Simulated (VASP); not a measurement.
VASP runs on TaS₂ (space group P6_3/mmc) share one base input (LDA (Ceperley-Alder, Perdew-Zunger), plane waves, VASP's LDA PAW potentials (set 64)) and change the settings named in each case.

**INCAR**
```
ALGO=Normal
EDIFF=1E-6
ENCUT=300
ISIF=2
ISMEAR=-1
LASPH=T
LCHARG=F
LMAXMIX=6
LREAL=F
LWAVE=F
NELM=100
PREC=Accurate
SIGMA=0.1
SYSTEM=TaS2
```

File POSCAR:
```
TaS2
3.338950
  1.0000000000   0.0000000000   0.0000000000
 -0.5000000000   0.8660255470   0.0000000000
  0.0000000000   0.0000000000   5.2667664985
Ta S
2 4
Direct
  0.6666670000   0.3333330000   0.2500000000
  0.3333330000   0.6666670000   0.7500000000
  0.0000000000   0.0000000000   0.3381100000
  0.0000000000   0.0000000000   0.6618900000
  0.0000000000   0.0000000000   0.8381100000
  0.0000000000   0.0000000000   0.1618900000
```

KPOINTS:
```
kpoints
0
G
  8 8 2
0 0 0
```

POTCAR, in this order: Ta_pv S (LDA.64 set). Program: vasp_std.

```
change                                                                                                                                                              E(σ→0) (eV/atom)  pressure (GPa)  −TS (eV)
------------------------------------------------------------------------------------------------------------------------------------------------------------------  ----------------  --------------  --------
base run                                                                                                                                                                     -8.4547           -3.65   -0.1478
GGA = PS, POTCAR Ta_pv S (PBE.64 set)                                                                                                                                        -8.1891           -2.00   -0.1456
GGA_COMPAT = .FALSE., LNONCOLLINEAR = .TRUE., LSORBIT = .TRUE., MAGMOM = 0.0 0.0 0.0 0.0 0.0 0.0 0.0 0.0 0.0 0.0 0.0 0.0 0.0 0.0 0.0 0.0 0.0 0.0, program vasp_ncl           -8.6884           -3.60   -0.1371
KPOINTS 4×4×1 Γ-centred mesh                                                                                                                                                 -8.4267           -3.37   -0.2223
LDAU = .TRUE., LDAUJ = 0 0, LDAUL = 2 -1, LDAUTYPE = 2, LDAUU = 7.0 0                                                                                                        -6.4356            1.32   -0.1307
```
Energies of different potentials, functionals or U have different zeros. The run with U, like the base run, is not spin-polarised. At this cut-off the stress carries a Pulay error, which pulls relaxed volumes low.

The structure comes from a computed database's TaS2 entry (P6_3/mmc); it is not the real 2H phase of the same space group, as its layers are stacked differently and lie much further apart (c = 17.59 Å). How it stands against other phases isn't given here. The cell was not relaxed at this level, and it may have been scaled.
